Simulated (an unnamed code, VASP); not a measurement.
# Ge2H (Ge(100) slab, H on the bottom face, dimerised): VASP beside the unnamed code

One calculation is typed for both programs; each brings its own data sets. How far apart do they land? The cell is taken from a series of runs on this material, whose earlier steps may have relaxed, scaled, displaced or heated it; both programs get it as it stands.

Program: the unnamed code. Level of theory: plane waves, with VASP 6.6.1 beside it; PBE. Results are calculated unless marked as measured.

## Step 1: Set-up

The cell holds 48 atoms: 32 Ge and 16 H. Cell: a = 16.003 Å, b = 8.002 Å, c = 15.127 Å, α = 90.0°, β = 90.0°, γ = 90.0°. It derives from Ge (diamond-structure). As first built, before any earlier steps moved the atoms or strained the cell (in the runner's words): diamond-structure Ge (a = 5.658 A), (100) slab of 4 atomic planes, 4 x 2 surface cells, H on the broken bonds of the bottom face; top atoms paired into dimers, p(2x2) buckling; displaced by a Gaussian of 0.02 A. Vacuum lies along c.

## Step 2: unnamed code: single point, PBE, pair 1

The unnamed code runs on its default PAW (the set named soft_2) files.

With cell and atoms fixed, the geometry can't cause a difference; cores, projectors, grids and the points listed under the comparison can.

File input.yaml:

```yaml
crystal:
  lattice:
    - [16.00324, 0.0, 0.0]
    - [0.0, 8.00162, 0.0]
    - [0.0, 0.0, 15.12685]
  atoms:
    - { symbol: Ge, position: [0.12606, 0.25051, 0.38776] }
    - { symbol: Ge, position: [5.0e-05, 0.25016, 0.47999] }
    - { symbol: Ge, position: [0.00045, 0.49968, 0.57517] }
    - { symbol: Ge, position: [0.126, 0.0981, 0.66841] }
    - { symbol: Ge, position: [0.12439, 0.7517, 0.39165] }
    - { symbol: Ge, position: [0.00186, 0.75539, 0.4801] }
    - { symbol: Ge, position: [0.00272, 0.99774, 0.57642] }
    - { symbol: Ge, position: [0.12521, 0.4035, 0.62402] }
    - { symbol: Ge, position: [0.37433, 0.25049, 0.3896] }
    - { symbol: Ge, position: [0.25126, 0.25447, 0.48102] }
    - { symbol: Ge, position: [0.25133, 0.50041, 0.57838] }
    - { symbol: Ge, position: [0.37825, 0.09518, 0.62312] }
    - { symbol: Ge, position: [0.37787, 0.75327, 0.38673] }
    - { symbol: Ge, position: [0.25039, 0.74606, 0.48324] }
    - { symbol: Ge, position: [0.25153, 0.99591, 0.57767] }
    - { symbol: Ge, position: [0.37815, 0.40267, 0.66974] }
    - { symbol: Ge, position: [0.62582, 0.24946, 0.39082] }
    - { symbol: Ge, position: [0.50197, 0.25122, 0.48229] }
    - { symbol: Ge, position: [0.50336, 0.50067, 0.57653] }
    - { symbol: Ge, position: [0.62761, 0.09897, 0.66839] }
    - { symbol: Ge, position: [0.6281, 0.75117, 0.38804] }
    - { symbol: Ge, position: [0.5016, 0.7495, 0.48074] }
    - { symbol: Ge, position: [0.50142, 0.99472, 0.57594] }
    - { symbol: Ge, position: [0.62482, 0.40029, 0.62375] }
    - { symbol: Ge, position: [0.87628, 0.24782, 0.38718] }
    - { symbol: Ge, position: [0.75126, 0.25063, 0.48276] }
    - { symbol: Ge, position: [0.75227, 0.49564, 0.57644] }
    - { symbol: Ge, position: [0.87538, 0.09586, 0.62333] }
    - { symbol: Ge, position: [0.87482, 0.74712, 0.38961] }
    - { symbol: Ge, position: [0.75086, 0.75378, 0.48273] }
    - { symbol: Ge, position: [0.7518, 0.99806, 0.57509] }
    - { symbol: Ge, position: [0.8786, 0.40393, 0.6691] }
    - { symbol: H, position: [0.12699, 0.09482, 0.3305] }
    - { symbol: H, position: [0.12849, 0.40759, 0.32989] }
    - { symbol: H, position: [0.12735, 0.90424, 0.32933] }
    - { symbol: H, position: [0.12681, 0.59187, 0.32867] }
    - { symbol: H, position: [0.37547, 0.08979, 0.32971] }
    - { symbol: H, position: [0.37658, 0.40617, 0.33055] }
    - { symbol: H, position: [0.37629, 0.59826, 0.33] }
    - { symbol: H, position: [0.37576, 0.90118, 0.33328] }
    - { symbol: H, position: [0.62783, 0.40416, 0.33124] }
    - { symbol: H, position: [0.62623, 0.09743, 0.33091] }
    - { symbol: H, position: [0.62722, 0.58825, 0.33113] }
    - { symbol: H, position: [0.62737, 0.90414, 0.32932] }
    - { symbol: H, position: [0.87563, 0.09536, 0.33216] }
    - { symbol: H, position: [0.87586, 0.40322, 0.33057] }
    - { symbol: H, position: [0.87671, 0.90789, 0.33009] }
    - { symbol: H, position: [0.87604, 0.59584, 0.3313] }
kpoints:
  mp_grid: { grid: [1, 2, 1] }
hamiltonian:
  xc: pbe
scf:
  occupations: { method: fermi_dirac, width: 0.05 }
output:
  forces: true
  populations: true
  dos:
    method: { smearing: { sigma: 0.08 } }
    de: 0.1
    projected:
      site_lists:
        Ge: [Ge]
        H: [H]
        slab: [0, 1, 2, 3, 4, 5, 6, 7, 8, 9, 10, 11, 12, 13, 14, 15, 16, 17, 18, 19, 20, 21, 22, 23, 24, 25, 26, 27, 28, 29, 30, 31]
        hydrogen: [32, 33, 34, 35, 36, 37, 38, 39, 40, 41, 42, 43, 44, 45, 46, 47]
  eigenvalues: true
```

Launch:

```sh
$ dft run input.yaml --threads 8 --pin off --max-ram 15872MiB --backend cpu --events-out ev --progress --plain --runs-dir out
```

Numbers of over 12 decimals in the logs are rounded to 6 here.

What it wrote:

```text
Engine: dft, aarch64-unknown-linux-gnu
Pseudopotentials: kind: paw
Pseudopotential: Ge, paw, valence charge 14, recommended cutoff 420 eV (normal), Ge.paw
Pseudopotential: H, paw, valence charge 1, recommended cutoff 420 eV (normal), H.paw
Functional definition: PBE
  parameter kappa = 0.804
  parameter beta = 0.066725
  exchange = pbe_x(kappa = kappa, mu = beta*pi^2/3)
  correlation = pbe_c(beta = beta)
Crystal: 48 atoms, lattice volume = 1937.021 Å³
Basis set: ecut = 420 eV, 37849 PW (Γ), exchange–correlation on 216×108×216 points (8 copies of the dense FFT grid, shifted against one another)
Bands: 280, of which v1, the nominal top of the filled ones, is band 232 counted from 1 (231 counted from 0)
Symmetry: 1 space group operations
Space group: P1 (ITA 1), of the structure as read, at distance tolerance 1.2e-4 Å
k-points: 2
Non-local potential: Ge, projectors of the file, l = 0: 2, l = 1: 2, l = 2: 3, l = 3: 1
Non-local potential: H, projectors of the file, l = 0: 2, l = 1: 1
PAW form: soft (Blöchl's): semilocal exchange-correlation on the pseudo side does not see the compensation charge
PAW one-centre angular grid: Ge, 590 points (default); XC on 64 Gauss nodes
PAW one-centre angular grid: H, 110 points (default); XC on 64 Gauss nodes
Initial density: superposition of atomic densities (neutral atoms: chi_scale 0, normalization atom), corrected by the library's trained network
Initial wavefunctions: pseudopotential atomic-orbital guess
Functional: x = pbe(κ = 0.804, μ = 0.219515), c = pbe(β = 0.066725)
SCF iter   1: F=—  HF=-137677.361445 eV  |F-HF|=—  |Δ(HF+E_count)|=         —  Δρ=2.02e-3  dr2=2.40e-1  ethr=1.77e-3  ⟨swp⟩=5.5  Hψ=1981  notcnv=0  defer=47
preconditioner: auto → LDOS  [metal: Δε(μ)=0.030 eV  Ē_g=21.713 eV  σ=0.050 eV  W_gap=0.15  n_scr=316 (ndim 8)  ℏωp=18.2 eV  f_vac=0.548  D(μ)=21.46/eV (n_scr^D=90)  β→1.0]
SCF iter   2: F=—  HF=-137677.327590 eV  |F-HF|=—  |Δ(HF+E_count)|=   3.39e-2  Δρ=1.37e-3  dr2=5.63e-2  ethr=5.17e-5  ⟨swp⟩=3.0  Hψ=1141  notcnv=0  defer=75
SCF iter   3: F=—  HF=-137677.320140 eV  |F-HF|=—  |Δ(HF+E_count)|=   7.45e-3  Δρ=4.17e-4  dr2=1.49e-2  ethr=1.21e-5  ⟨swp⟩=2.0  Hψ=970  notcnv=0  defer=75
SCF iter   4: F=—  HF=-137677.318525 eV  |F-HF|=—  |Δ(HF+E_count)|=   1.62e-3  Δρ=1.95e-4  dr2=3.29e-3  ethr=3.21e-6  ⟨swp⟩=2.0  Hψ=912  notcnv=0  defer=75
SCF iter   5: F=—  HF=-137677.318205 eV  |F-HF|=—  |Δ(HF+E_count)|=   3.19e-4  Δρ=9.73e-5  dr2=6.76e-4  ethr=7.08e-7  ⟨swp⟩=2.0  Hψ=951  notcnv=0  defer=75
SCF iter   6: F=—  HF=-137677.318069 eV  |F-HF|=—  |Δ(HF+E_count)|=   1.36e-4  Δρ=3.57e-5  dr2=1.17e-4  ethr=1.46e-7  ⟨swp⟩=2.0  Hψ=951  notcnv=0  defer=75
SCF iter   7: F=—  HF=-137677.318054 eV  |F-HF|=—  |Δ(HF+E_count)|=   1.52e-5  Δρ=1.79e-5  dr2=2.17e-5  ethr=2.52e-8  ⟨swp⟩=2.0  Hψ=685  notcnv=0  defer=75
SCF iter   8: F=—  HF=-137677.318639 eV  |F-HF|=—  |Δ(HF+E_count)|=   5.85e-4  Δρ=8.53e-6  dr2=3.97e-6  ethr=4.69e-9  ⟨swp⟩=2.0  Hψ=931  notcnv=0  defer=75
SCF iter   9: F=—  HF=-137677.318639 eV  |F-HF|=—  |Δ(HF+E_count)|=   3.36e-8  Δρ=4.70e-6  dr2=1.34e-6  ethr=8.56e-10  ⟨swp⟩=2.0  Hψ=933  notcnv=0  defer=75
SCF iter  10: F=—  HF=-137677.318639 eV  |F-HF|=—  |Δ(HF+E_count)|=   1.78e-7  Δρ=2.60e-6  dr2=4.02e-7  ethr=2.89e-10  ⟨swp⟩=2.0  Hψ=933  notcnv=0  defer=75
SCF iter  11: F=-137677.318639 eV  HF=-137677.318639 eV  |F-HF|=5.52e-8  |Δ(HF+E_count)|=   5.76e-9  Δρ=1.23e-6  dr2=8.22e-8  ethr=2.16e-11  ⟨swp⟩=12.5  Hψ=2778  notcnv=0
SCF 1 converged in 11 iterations: F = -137677.318639 eV  dr2 = 8.22e-8
  greatest PAW one-centre occupation: 0.998 electrons in one spin orbital (limit 2), on the Ge atom at site 23 (counted from 0), in its partial waves of l = 2
SCF converged after 11 iterations
Free energy (F): -137677.318639 eV
Harris-Foulkes:  -137677.318639 eV  (|F-HF|=5.52e-8)
Internal energy: -137677.156479 eV  (E = F + TS)
E sigma→0 (E₀):  -137677.237559 eV
Entropy (-TS):   -0.162160 eV (-3.378 meV/atom)
Fermi energy:    0.367325 eV
--- Per-component energies (eV) ---
  E_band       = -8310.781512
  E_kinetic    = 3787.981947
  E_local      = -238255.238791  (includes V_loc(G=0)·N_el)
  E_nonlocal   = 13416.987777
  E_hartree    = 112498.737170
  E_xc         = -2559.263725
  E_vxc        = -2247.838111  (∫ρ·V_xc dr)
  E_paw        = -64636.354221  (= ΣΔE_a)
  E_vpaw       = -10010.104316  (= ΣTr[D̂ρ^β])
  E_aug_tail   = -0.009818  (compensation charges beyond the density's cutoff)
  E_ewald      = 38070.003182
  E_smearing   = -0.162160  (= −TS)
  E_closure    = -0.000000  (closes the sum)
  Σ components = -137677.318639   (vs F -137677.318639, Δ=0.00e0)
--- Forces (eV/Å), atoms counted from 1 ---
  atom   1  Ge     0.04226582    -0.10007878     0.37303345
  atom   2  Ge     0.18137490    -0.11111061    -0.49127431
  atom   3  Ge    -1.52728290     0.72999659    -0.40598215
[...]
atom  14  Ge     0.31597319     0.20001681    -0.20468704
  atom  15  Ge    -1.42977345    -0.02595159    -0.21824549
  atom  16  Ge    -0.02797189     0.30592328     0.38721033
  atom  17  Ge     0.17503687    -0.14513187     0.11091933
  atom  18  Ge    -0.35930964    -0.25108722    -0.61236921
  atom  19  Ge    -2.27329288     0.77055450    -0.29029948
  atom  20  Ge    -0.16177185    -0.59148287     0.34959151
  atom  21  Ge    -0.22835058    -0.59922346     0.24839730
  atom  22  Ge     0.19741408    -0.11442145    -0.03249914
  atom  23  Ge     1.95194914    -0.21770689    -0.11207058
  atom  24  Ge     0.87216977    -1.06101018     0.81506945
  atom  25  Ge    -0.25465292     0.81719041     0.98098770
  atom  26  Ge     0.15329719    -0.20044248    -1.00069276
  atom  27  Ge     1.41396755     0.85865733     0.03253692
  atom  28  Ge     0.61275863     1.19808508     0.72103549
  atom  29  Ge     0.19177799     1.04117680     0.22947116
  atom  30  Ge     0.02985752    -0.65227245     0.07856688
  atom  31  Ge    -1.83254886    -0.18852188     0.07672398
  atom  32  Ge    -0.22283367     0.20108136     0.49079497
  atom  33  H      0.01874911    -0.07565256    -0.41400943
  atom  34  H     -0.02638656    -0.03443276    -0.23419789
[...]
atom  41  H     -0.02571243    -0.00419197    -0.19172365
  atom  42  H     -0.01362919    -0.11962108    -0.37293201
  atom  43  H      0.04350839     0.47021458     0.09120388
  atom  44  H      0.00345344     0.17759292    -0.34299549
  atom  45  H      0.00725917    -0.72415624    -0.76709888
  atom  46  H      0.00755329     0.14815351    -0.50259233
  atom  47  H     -0.04674458    -0.55813083     0.14412274
  atom  48  H     -0.00966966    -0.40717648    -0.43996380
  max |Σ_I F_I| component: 1.39e-4 eV/Å
--- Band table (eV) ---
  k-point 0: bands = [... 228 lower, -0.1341, -0.1028, 0.2327, 0.2459, 0.3305, 0.9921, 1.2563, 1.3074, ... 44 higher]
  k-point 1: bands = [... 228 lower, -0.1021, 0.1313, 0.3483, 0.3716, 0.3867, 1.3939, 1.4296, 1.4803, ... 44 higher]
--- Löwdin populations: 48 sites ---
  site symbol       q [e]
     0     Ge     13.8584
     1     Ge     13.9573
     2     Ge     13.9995
     3     Ge     14.0495
     4     Ge     13.8307
     5     Ge     13.9774
     6     Ge     13.9971
     7     Ge     13.8632
     8     Ge     13.8630
     9     Ge     13.9547
    10     Ge     13.9995
    11     Ge     13.8710
    12     Ge     13.7931
    13     Ge     13.9819
    14     Ge     14.0014
    15     Ge     14.0532
    16     Ge     13.8585
    17     Ge     13.9492
    18     Ge     13.9980
    19     Ge     14.0526
    20     Ge     13.8215
    21     Ge     13.9788
    22     Ge     14.0013
    23     Ge     13.8705
[...]
40      H      1.0383
    41      H      1.0462
    42      H      1.0291
    43      H      1.0305
    44      H      1.0360
    45      H      1.0449
    46      H      1.0351
    47      H      1.0299
  spilling = 0.002833 (of n_electrons = 464.000000)
```

Run time: 24 s. Hardware: 8 threads of Arm Neoverse V2, shared host; peak memory 5 GiB.

Reading the cycles: dr2 is the Hartree energy of the density residual (eV), the measure of convergence; HF is the Harris–Foulkes estimate of the energy, which meets the free energy F at convergence.

## Step 3: VASP: single point, PBE, pair 1

The same cell, functional, mesh and smearing now go to VASP, with its own data sets.

Lines of VASP's logs that name or quote its potential files are left out.

File INCAR:

```
SYSTEM = Ge2H
PREC = Accurate
ENCUT = 410
EDIFF = 1E-06
NELM = 120
ISMEAR = -1
SIGMA = 0.05
LREAL = Auto
ALGO = Normal
GGA = PE
NBANDS = 272
LORBIT = 11
LWAVE = .FALSE.
LCHARG = .FALSE.
ISIF = 2
LASPH = .TRUE.
GGA_COMPAT = .FALSE.
KPAR = 2
```

File POSCAR:

```
Ge2H
1.0
   16.0032400000      0.0000000000      0.0000000000
    0.0000000000      8.0016200000      0.0000000000
    0.0000000000      0.0000000000     15.1268500000
Ge H
32 16
Direct
    0.1260600000      0.2505100000      0.3877600000
    0.0000500000      0.2501600000      0.4799900000
    0.0004500000      0.4996800000      0.5751700000
    0.1260000000      0.0981000000      0.6684100000
    0.1243900000      0.7517000000      0.3916500000
    0.0018600000      0.7553900000      0.4801000000
    0.0027200000      0.9977400000      0.5764200000
    0.1252100000      0.4035000000      0.6240200000
    0.3743300000      0.2504900000      0.3896000000
    0.2512600000      0.2544700000      0.4810200000
    0.2513300000      0.5004100000      0.5783800000
    0.3782500000      0.0951800000      0.6231200000
    0.3778700000      0.7532700000      0.3867300000
    0.2503900000      0.7460600000      0.4832400000
    0.2515300000      0.9959100000      0.5776700000
    0.3781500000      0.4026700000      0.6697400000
    0.6258200000      0.2494600000      0.3908200000
    0.5019700000      0.2512200000      0.4822900000
    0.5033600000      0.5006700000      0.5765300000
    0.6276100000      0.0989700000      0.6683900000
    0.6281000000      0.7511700000      0.3880400000
    0.5016000000      0.7495000000      0.4807400000
    0.5014200000      0.9947200000      0.5759400000
    0.6248200000      0.4002900000      0.6237500000
    0.8762800000      0.2478200000      0.3871800000
    0.7512600000      0.2506300000      0.4827600000
    0.7522700000      0.4956400000      0.5764400000
    0.8753800000      0.0958600000      0.6233300000
    0.8748200000      0.7471200000      0.3896100000
    0.7508600000      0.7537800000      0.4827300000
    0.7518000000      0.9980600000      0.5750900000
    0.8786000000      0.4039300000      0.6691000000
    0.1269900000      0.0948200000      0.3305000000
    0.1284900000      0.4075900000      0.3298900000
    0.1273500000      0.9042400000      0.3293300000
    0.1268100000      0.5918700000      0.3286700000
    0.3754700000      0.0897900000      0.3297100000
    0.3765800000      0.4061700000      0.3305500000
    0.3762900000      0.5982600000      0.3300000000
    0.3757600000      0.9011800000      0.3332800000
    0.6278300000      0.4041600000      0.3312400000
    0.6262300000      0.0974300000      0.3309100000
    0.6272200000      0.5882500000      0.3311300000
    0.6273700000      0.9041400000      0.3293200000
    0.8756300000      0.0953600000      0.3321600000
    0.8758600000      0.4032200000      0.3305700000
    0.8767100000      0.9078900000      0.3300900000
    0.8760400000      0.5958400000      0.3313000000
```

File KPOINTS:

```
Automatic mesh
0
Gamma
1 2 1
0 0 0
```

Potentials, in the order of the species: Ge_d and H (PBE family, release 64).

Launch:

```sh
$ mpirun -np 8 vasp_std
```

What it wrote:

```text
[banner, memory and clock lines left out]
running    8 mpi-ranks, on    1 nodes
[...]
|                                                                             |
|           W    W    AA    RRRRR   N    N  II  N    N   GGGG   !!!           |
|           W    W   A  A   R    R  NN   N  II  NN   N  G    G  !!!           |
|           W    W  A    A  R    R  N N  N  II  N N  N  G       !!!           |
|           W WW W  AAAAAA  RRRRR   N  N N  II  N  N N  G  GGG   !            |
|           WW  WW  A    A  R   R   N   NN  II  N   NN  G    G                |
|           W    W  A    A  R    R  N    N  II  N    N   GGGG   !!!           |
|                                                                             |
|     For optimal performance we recommend to set                             |
|       NCORE = 2 up to number-of-cores-per-socket                            |
|     NCORE specifies how many cores store one orbital (NPAR=cpu/NCORE).      |
|     This setting can greatly improve the performance of VASP for DFT.       |
|     The default, NCORE=1 might be grossly inefficient on modern             |
|     multi-core architectures or massively parallel machines. Do your        |
|     Unfortunately you need to use the default for GW and RPA                |
|     calculations (for HF NCORE is supported but not extensively tested      |
|     yet).                                                                   |
|                                                                             |

 LDA part: xc-table for (Slater+PW92), standard interpolation
 POSCAR, INCAR and KPOINTS ok, starting setup
[...]
entering main loop
       N       E                     dE             d eps       ncg     rms          rms(c)
DAV:   1     0.581236765130E+04    0.58124E+04   -0.19626E+05  1224   0.281E+03
DAV:   2     0.105844366665E+04   -0.47539E+04   -0.46264E+04  1328   0.690E+02
DAV:   3    -0.621552315636E+02   -0.11206E+04   -0.10741E+04  1384   0.239E+02
DAV:   4    -0.183770709102E+03   -0.12162E+03   -0.11944E+03  1312   0.887E+01
[...]
DAV:  23    -0.182650010616E+03   -0.22680E-05   -0.63971E-07   728   0.658E-03    0.423E-04
DAV:  24    -0.182650011636E+03   -0.10197E-05   -0.49683E-07   728   0.451E-03    0.269E-04
DAV:  25    -0.182650012008E+03   -0.37171E-06   -0.30421E-07   680   0.385E-03
   1 F= -.18265001E+03 E0= -.18256871E+03  d E =-.162604E+00
```

OUTCAR, selected parts (step 3):

```text
  Total       35.0321833     30.9351991     12.4850928     -0.7700600      1.3583128      0.0112651
  in kB       28.9763344     25.5875766     10.3268535     -0.6369433      1.1235076      0.0093177
  external PRESSURE =      21.6302548 kB  Pullay stress =       0.0000000 kB

 POSITION                                       TOTAL-FORCE (eV/Angst)
 -----------------------------------------------------------------------------------
      2.01737      2.00449      5.86559         0.041649     -0.101030      0.346484
      0.00080      2.00169      7.26074         0.181054     -0.110967     -0.494094
      0.00720      3.99825      8.70051        -1.514565      0.724953     -0.402399
      2.01641      0.78496     10.11094         0.101833     -0.364008      0.370791
      1.99064      6.01482      5.92443         0.582298     -0.572287     -0.794611
      0.02977      6.04434      7.26240        -0.557642     -0.489925      0.459375
      0.04353      7.98354      8.71942         1.215154     -0.011387     -0.014566
      2.00377      3.22865      9.43946         0.102688     -1.133878      0.699614
      5.99049      2.00433      5.89342         0.464842     -0.146163     -0.254041
      4.02097      2.03617      7.27632        -0.324674     -0.432143     -0.254096
      4.02209      4.00409      8.74907         1.647330      0.339156     -0.020758
      6.05323      0.76159      9.42584        -0.504849      1.210563      0.743631
      6.04714      6.02738      5.85001        -0.391379     -1.417207      1.762950
      4.00705      5.96969      7.30990         0.313600      0.201348     -0.202370
[...]
-----------------------------------------------------------------------------------
    total drift:                               -0.020956     -0.002540     -0.000221

  FREE ENERGIE OF THE ION-ELECTRON SYSTEM (eV)
  ---------------------------------------------------
  free  energy   TOTEN  =      -182.6500120076 eV

  energy  without entropy=     -182.4874081367  energy(sigma->0) =     -182.56871007

[... 3 further parts left out ...]
[key lines of the parts left out:]
E-fermi :  -0.9911
```

## Step 4: Side by side

Known differences besides the potentials themselves: the cutoff is 420 eV in the unnamed code and 410 eV in VASP (PREC = Accurate, projectors in real space). Total energies have different zeros and are not compared.

Forces on 8 of the 48 atoms, those with the largest forces and the largest differences (eV/Å; atoms numbered as in POSCAR):

```tsv
atom	unnamed code x, y, z	VASP x, y, z
Ge3	-1.527, 0.730, -0.406	-1.515, 0.725, -0.402
Ge11	1.661, 0.343, -0.023	1.647, 0.339, -0.021
Ge13	-0.393, -1.435, 1.813	-0.391, -1.417, 1.763
Ge19	-2.273, 0.771, -0.290	-2.258, 0.764, -0.288
Ge23	1.952, -0.218, -0.112	1.936, -0.214, -0.111
Ge31	-1.833, -0.189, 0.077	-1.820, -0.183, 0.078
H40	-0.023, 1.513, -1.193	-0.021, 1.465, -1.161
H45	0.007, -0.724, -0.767	0.008, -0.689, -0.747
```

The forces differ by 13 meV/Å r.m.s., which is 2.1 % of the r.m.s. force of 0.628 eV/Å (both taken over all components). Where the cell holds vacuum, a pressure given here is an average over it and none of the material.

(Part 1 of 2 ends here.)

[Lines on the potential files, build, host, timing and source positions are cut from VASP's logs without a mark.]

[Logs are printed without paths, hosts, clocks, repeated set-up lines and the standing remarks that a program may print on its own settings, such as how far it seeks lower states.]

[Hosts, paths, dates, database ids (printed as entryN), source tags and the programs' standing remarks are cut or masked in the printed files.]

[VASP runs that did not converge can be left out without a line of their own.]
